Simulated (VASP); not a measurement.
Computed with PBE GGA, VASP's PBE PAW potentials (set 64) (plane waves; VASP 6.6.1).

Input for VASP

**INCAR**
```
SYSTEM  =  P in layer 5 of a Ge(100) film
PREC  =  Normal; ENCUT  =  450; LREAL  =  Auto
LASPH  =  .TRUE.; SYMPREC  =  1E-4
EDIFF  =  1E-6; NELM  =  100; NELMIN  =  4
ALGO  =  Normal; LMAXMIX  =  4
ISMEAR  =  0; SIGMA  =  0.05
GGA  =  PE
ISPIN  =  2; MAGMOM  =  60*0.0167; NUPDOWN  =  1
LWAVE  =  .FALSE.; LCHARG  =  .FALSE.; LORBIT  =  11
LVHAR  =  .TRUE.
DIPOL  =  0.5 0.5 0.5
LDIPOL  =  .TRUE.; IDIPOL  =  3
```

### KPOINTS
```
kpoints
0
gamma
 3 3 1
0 0 0
```

File POSCAR:
```
P in layer 5 of a Ge(100) film
1
    8.1458700000     0.0000000000     0.0000000000
    0.0000000000     8.1458700000     0.0000000000
    0.0000000000     0.0000000000    31.3220000000
Ge P H
43 1 16
Direct
  0.9987731033   0.9992727075   0.2709438741
  0.2499707988   0.0000856760   0.3153250616
  0.2499600592   0.2501337384   0.3611153096
  0.0002805412   0.2499789779   0.4071076757
  0.0009589925   0.0022528715   0.4539572650
  0.2500867620   0.0023152915   0.5012399052
  0.0019651887   0.2499538633   0.5911175680
  0.0021683254   0.0006699462   0.6380947771
  0.2502812054   0.0003020988   0.6847917589
  0.2499799330   0.2499874703   0.7296907942
  0.9990095771   0.5009019648   0.2710223038
  0.2503529248   0.5000557294   0.3153091500
  0.2499774155   0.7500135858   0.3610494106
  0.0041710865   0.7500215659   0.4083171173
  0.0009682120   0.4977703658   0.4539425373
  0.2500216943   0.4975063474   0.5012003520
  0.2500696030   0.7499422926   0.5475742836
  0.9991517771   0.7499631563   0.5927756917
  0.0019805045   0.4993421774   0.6380790111
  0.2499968149   0.4998559774   0.6848186800
  0.2499885763   0.7501027392   0.7297162473
  0.5012914116   0.9992054738   0.2710387177
  0.7502108647   0.9983057598   0.3164011277
  0.7499196448   0.2501177222   0.3612927543
  0.4998839358   0.2500229018   0.4071568439
  0.4992914303   0.0020300814   0.4539969362
  0.7503416318   0.9983427322   0.4994239808
  0.7504509240   0.2502604572   0.5445719600
  0.4986474809   0.2500041332   0.5910839034
  0.4981550948   0.0003193989   0.6380177377
  0.7499441522   0.0028898300   0.6834583758
  0.7500222663   0.2501022814   0.7293210815
  0.5015087182   0.5009065023   0.2709695979
  0.7502654913   0.5021885166   0.3164004451
  0.7498986307   0.7501844291   0.3631420132
  0.4956488190   0.7499933102   0.4083160144
  0.4993553913   0.4980079424   0.4540132786
  0.7503166539   0.5018982471   0.4994346966
  0.7506388021   0.7500767159   0.5462830746
  0.5013636468   0.7498748426   0.5925054046
  0.4979515450   0.4995304794   0.6380486287
  0.7498171688   0.4973289114   0.6834594000
  0.7497784888   0.7500325261   0.7279401120
  0.2503176898   0.2500075041   0.5464053176
  0.9969781722   0.1507393163   0.2408950879
  0.9990906191   0.8496067463   0.2403079320
  0.4001488052   0.2500226281   0.7601976504
  0.0996159664   0.2499448613   0.7601542840
  0.9991605425   0.6503910473   0.2403371574
  0.9970579560   0.3493827115   0.2409587402
  0.4003812022   0.7500600108   0.7602361963
  0.0995686262   0.7501225122   0.7601480975
  0.5028358395   0.1506028686   0.2409514953
  0.5007106226   0.8496314104   0.2403644380
  0.9006592714   0.2500882616   0.7596215884
  0.5990782277   0.2500238351   0.7596014066
  0.5007417212   0.6504504610   0.2403086642
  0.5028640020   0.3493087255   0.2409295119
  0.9008846631   0.7499721675   0.7581701878
  0.5987737844   0.7500481944   0.7582243859
```

POTCAR, in this order: Ge P H (PBE.64 set). Program: vasp_std. Read from the step before: WAVECAR.

Output of the run:

**OSZICAR**
```
       N       E                     dE             d eps       ncg     rms          rms(c)
DAV:   1    -0.246801748730E+03   -0.24680E+03   -0.34866E-05  3376   0.509E-02    0.778E-03
DAV:   2    -0.246801739648E+03    0.90828E-05   -0.99705E-05  3520   0.881E-02    0.838E-03
DAV:   3    -0.246801718772E+03    0.20876E-04   -0.18246E-05  2808   0.394E-02    0.109E-03
DAV:   4    -0.246801718940E+03   -0.16779E-06   -0.23467E-06  2408   0.310E-03
   1 F= -.24680172E+03 E0= -.24680036E+03  d E =-.272088E-02  mag=     1.0000
```

OUTCAR:
```
------------------------ aborting loop because EDIFF is reached ----------------------------------------
  FORCE on cell =-STRESS in cart. coord.  units (eV):
  Direction    XX          YY          ZZ          XY          YZ          ZX
  --------------------------------------------------------------------------------------
  Total       12.0977261     12.0477974     -1.6014839      0.0162213     -0.0216292     -0.0440523
  in kB        9.3258816      9.2873926     -1.2345501      0.0125047     -0.0166735     -0.0339590
  external PRESSURE =       5.7929080 kB  Pullay stress =       0.0000000 kB
  volume of cell :     2078.38
      direct lattice vectors                 reciprocal lattice vectors
     8.145870000  0.000000000  0.000000000     0.122761596  0.000000000  0.000000000
     0.000000000  8.145870000  0.000000000     0.000000000  0.122761596  0.000000000
     0.000000000  0.000000000 31.322000000     0.000000000  0.000000000  0.031926441
 POSITION                                       TOTAL-FORCE (eV/Angst)
 -----------------------------------------------------------------------------------
      8.13588      8.13995      8.48650        -0.002670      0.004445      0.003731
      2.03623      0.00070      9.87661        -0.002990     -0.009104     -0.002403
      2.03614      2.03756     11.31085         0.010154      0.000645     -0.005035
      0.00229      2.03630     12.75143        -0.016922      0.002275     -0.008161
      0.00781      0.01835     14.21885         0.009779     -0.010711     -0.002961
      2.03717      0.01886     15.69984        -0.002695      0.011406      0.003403
      0.01601      2.03609     18.51498        -0.012420      0.001112      0.003198
      0.01766      0.00546     19.98640         0.005810     -0.015750     -0.002817
      2.03876      0.00246     21.44905        -0.001016     -0.009819     -0.000862
      2.03630      2.03637     22.85538        -0.003583      0.004123      0.000787
      8.13780      4.08028      8.48896         0.003280     -0.014388     -0.003669
      2.03934      4.07339      9.87611         0.000674      0.005613     -0.003313
      2.03628      6.10951     11.30879        -0.008878      0.002953      0.004855
      0.03398      6.10958     12.78931         0.004950      0.000010      0.001799
      0.00789      4.05477     14.21839         0.002287      0.006880     -0.001649
      2.03664      4.05262     15.69860         0.003997      0.016989      0.017173
      2.03703      6.10893     17.15112        -0.008653     -0.008018     -0.013120
      8.13896      6.10910     18.56692         0.002240      0.002320      0.009605
      0.01613      4.06758     19.98591         0.009725      0.016192      0.007349
      2.03644      4.07176     21.44989        -0.002247     -0.006157      0.009921
      2.03637      6.11024     22.85617         0.013826      0.004559     -0.018790
      4.08345      8.13940      8.48947         0.001322      0.011242     -0.005514
      6.11112      8.13207      9.91032        -0.005172     -0.026327     -0.006378
      6.10875      2.03743     11.31641         0.004294      0.006151      0.020423
      4.07199      2.03665     12.75297         0.002035      0.001067      0.008031
      4.06716      0.01654     14.22009         0.007977      0.000134     -0.003855
      6.11219      8.13237     15.64296         0.000727     -0.004200      0.007034
      6.11308      2.03859     17.05708         0.001896     -0.010875      0.025383
      4.06192      2.03650     18.51393        -0.010462     -0.006059      0.004402
      4.05791      0.00260     19.98399        -0.014392     -0.009255     -0.004932
      6.10895      0.02354     21.40728         0.013889     -0.001158     -0.004879
      6.10958      2.03730     22.84379        -0.025029     -0.000586     -0.000348
      4.08522      4.08032      8.48731         0.009371     -0.013120     -0.008635
      6.11157      4.09076      9.91029        -0.000446      0.006656     -0.001918
      6.10858      6.11090     11.37433         0.003486      0.004042      0.020088
      4.03749      6.10935     12.78927        -0.001215      0.001989      0.010149
      4.06768      4.05671     14.22060         0.000307     -0.001579     -0.009981
      6.11198      4.08840     15.64329        -0.000096      0.012752     -0.003076
      6.11461      6.11003     17.11068         0.013708     -0.000614     -0.025135
      4.08404      6.10838     18.55845         0.005344      0.000991      0.032978
      4.05625      4.06911     19.98496        -0.011546      0.012863     -0.007705
      6.10791      4.05118     21.40732         0.007678      0.000941     -0.007465
      6.10760      6.10967     22.80054        -0.006883      0.003622     -0.027766
      2.03906      2.03653     17.11451         0.007804     -0.003323     -0.000926
      8.12125      1.22790      7.54532        -0.006215      0.004497      0.007784
      8.13846      6.92079      7.52693        -0.005552     -0.002849      0.004478
      3.25956      2.03665     23.81091         0.005373     -0.000380     -0.006676
      0.81146      2.03602     23.80955        -0.003575     -0.001878     -0.012228
      8.13903      5.29800      7.52784        -0.003338      0.005026      0.002516
      8.12190      2.84603      7.54731        -0.006352      0.000764      0.014370
      3.26145      6.10989     23.81212        -0.003842     -0.001118     -0.011511
      0.81107      6.11040     23.80936        -0.019408      0.000157      0.001476
      4.09604      1.22679      7.54708         0.004007      0.003395      0.010111
      4.07872      6.92099      7.52869         0.003166     -0.002213      0.006419
      7.33665      2.03719     23.79287         0.002555     -0.000568     -0.004033
      4.88001      2.03666     23.79224         0.013368     -0.000594     -0.017116
      4.07898      5.29848      7.52695         0.002971      0.004714      0.001122
      4.09626      2.84542      7.54639         0.006123      0.001731      0.014096
      7.33849      6.10918     23.74741        -0.009027     -0.000961     -0.007423
      4.87753      6.10980     23.74910         0.010502     -0.000652     -0.012401
 -----------------------------------------------------------------------------------
    total drift:                                0.107639      0.038644     -0.238845
  FREE ENERGIE OF THE ION-ELECTRON SYSTEM (eV)
  ---------------------------------------------------
  free  energy   TOTEN  =      -246.8017189397 eV

  energy  without entropy=     -246.7989980608  energy(sigma->0) =     -246.80035850

 total charge

# of ion       s       p       d       tot
------------------------------------------
    1        1.103   1.367   0.081   2.551
    2        1.123   1.239   0.054   2.416
    3        1.131   1.214   0.055   2.400
    4        1.134   1.210   0.055   2.399
    5        1.138   1.202   0.054   2.393
    6        1.150   1.150   0.058   2.358
    7        1.148   1.156   0.058   2.362
    8        1.133   1.208   0.054   2.396
    9        1.123   1.235   0.054   2.413
   10        1.103   1.366   0.081   2.550
   11        1.103   1.367   0.081   2.551
   12        1.123   1.240   0.054   2.416
   13        1.129   1.218   0.056   2.402
   14        1.136   1.200   0.054   2.390
   15        1.138   1.202   0.054   2.393
   16        1.150   1.150   0.058   2.358
   17        1.143   1.198   0.054   2.394
   18        1.135   1.216   0.056   2.406
   19        1.133   1.208   0.054   2.396
   20        1.124   1.235   0.054   2.412
   21        1.104   1.362   0.081   2.546
   22        1.103   1.367   0.081   2.551
   23        1.123   1.237   0.054   2.414
   24        1.130   1.216   0.056   2.402
...
```
(Selected blocks of OUTCAR.)

This is a single-point run: the atoms were held fixed and the electronic loop converged. The largest force left on an atom is 0.033 eV/Å, so the geometry is not tightly relaxed.

The cell is a thin slab with vacuum, built from Ge (diamond).
